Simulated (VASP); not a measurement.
Data:

```xyz
3
Lattice="0.0000 2.1585 2.1585 2.1585 0.0000 2.1585 2.1585 2.1585 0.0000" Properties=species:S:1:pos:R:3 pbc="T T T"
Be     1.0793     1.0793     1.0793
Be     3.2378     3.2378     3.2378
C      2.1585     4.3171     2.1585
```

Level of theory: PBEsol GGA, VASP's PBE PAW potentials (set 64) (plane waves; VASP 6.6.1). Run with 600 eV cut-off, 12×12×12 Γ-centred mesh, Gaussian smearing of 0.050 eV, potentials Be C.

Stress in GPa, positive for a compressed cell; the cube axes lie along x, y and z, and the ions stay on their sites.

| strain | σxx | σyy | σzz |
|---|---|---|---|
| none | -0.34 | -0.34 | -0.34 |
| εxx = +0.5 %, εyy = +0.5 % | -3.25 | -3.25 | -0.51 |
| εxx = -0.5 %, εyy = -0.5 % | 2.70 | 2.70 | -0.15 |
| εxx = +1.0 %, εyy = +1.0 % | -6.05 | -6.05 | -0.66 |
| εxx = -1.0 %, εyy = -1.0 % | 5.85 | 5.85 | 0.07 |
| εxx = +1.5 %, εyy = +1.5 % | -8.75 | -8.75 | -0.79 |
| εxx = -1.5 %, εyy = -1.5 % | 9.13 | 9.13 | 0.30 |
| εxx = +2.0 %, εyy = +2.0 % | -11.33 | -11.33 | -0.91 |
| εxx = -2.0 %, εyy = -2.0 % | 12.54 | 12.54 | 0.56 |

### Question
Fit C11 and C12 to these rows, and predict the stress for εxx = -3.0 %, εyy = -3.0 %.

### Answer
Least squares on Δσ_i = −C11 ε_i − C12 (ε_j + ε_k) over all components shown gives C11 = 578 GPa and C12 = 18 GPa, and so σxx, σyy, σzz = 17.55, 17.55, 0.76 GPa. The run gave 19.76, 19.76, 1.16 GPa; the difference holds the non-linear terms and numerical noise.

Left out are shears, moved atoms, failed runs and, from the fit, strains over 2.5 %.

The compound is Be2C in the antifluorite structure.
